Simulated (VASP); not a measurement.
Computed with PBEsol GGA, VASP's PBE PAW potentials (set 64) (plane waves; VASP).

A VASP calculation is set up with these files.

POSCAR:
```
MgO
1
    0.0000000000     2.1050000000     2.1050000000
    2.1050000000     0.0000000000     2.1050000000
    2.1050000000     2.1050000000     0.0000000000
Mg O
1 1
Direct
  0.0000000000   0.0000000000   0.0000000000
  0.5000000000   0.5000000000   0.5000000000
```

INCAR:
```
ALGO=Normal
EDIFF=1E-6
EDIFFG=-0.01
ENCUT=520
GGA=PS
IBRION=2
ISIF=3
ISMEAR=0
LASPH=.True.
LCHARG=.False.
LREAL=.False.
LWAVE=.False.
NELM=100
NSW=60
PREC=Accurate
SIGMA=0.05
SYSTEM=MgO
```

### KPOINTS
```
Automatic
0
gamma
10 10 10
```

POTCAR, in this order: Mg O (PBE.64 set). Program: vasp_std.

Q: What does the run give for the energy per atom (σ→0), band gap (on the k-mesh)?

A: 
The energy per atom (σ→0) is -603.6 kJ/mol of atoms and the band gap (on the k-mesh) is 4.65 eV.

### OSZICAR
```
...
DAV:   5    -0.138984838787E+02   -0.35198E-06   -0.35198E-06  1056   0.131E-02    0.667E+00
DAV:   6    -0.125509514918E+02    0.13475E+01   -0.87554E+00   752   0.207E+01    0.223E+00
DAV:   7    -0.125258489023E+02    0.25103E-01   -0.40659E-02   776   0.252E+00    0.128E+00
DAV:   8    -0.125125296572E+02    0.13319E-01   -0.20338E-02   784   0.219E+00    0.145E-01
DAV:   9    -0.125124361549E+02    0.93502E-04   -0.30304E-04  1080   0.159E-01    0.752E-02
DAV:  10    -0.125124752323E+02   -0.39077E-04   -0.59705E-05   768   0.855E-02    0.381E-03
DAV:  11    -0.125124751665E+02    0.65814E-07   -0.17116E-06   824   0.982E-03
   1 F= -.12512475E+02 E0= -.12512475E+02  d E =-.125125E+02
```

The compound is MgO in the rock salt structure. The relaxation met its force threshold at the first step, so the cell stayed as it was set.
